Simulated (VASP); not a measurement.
TiCo (CsCl type): the formation energy from VASP (plane waves, PAW) at several levels of theory. The references are the elements' solids at the same level; no temperature or zero-point terms are added.

```tsv
level	formation energy (eV/atom)
LDA	-0.461
PBE	-0.380
PBEsol	-0.405
SCAN	-0.344
r2SCAN	-0.276
```

The cell of the LDA run:

Space group Pm-3m (No. 221); a = b = c = 2.900 Å, α = β = γ = 90.00°

```
atom  site  symmetry       x       y       z
----  ----  --------  ------  ------  ------
Ti      1a      m-3m  0.0000  0.0000  0.0000
Co      1b      m-3m  0.5000  0.5000  0.5000
```

Only levels that ran to the end are used. Left out are those held back, those with too coarse a band path, GW runs whose mesh misses a band edge, hybrids' fits of cells that aren't cubic and levels without matching references; a question may draw on a part of the rest.
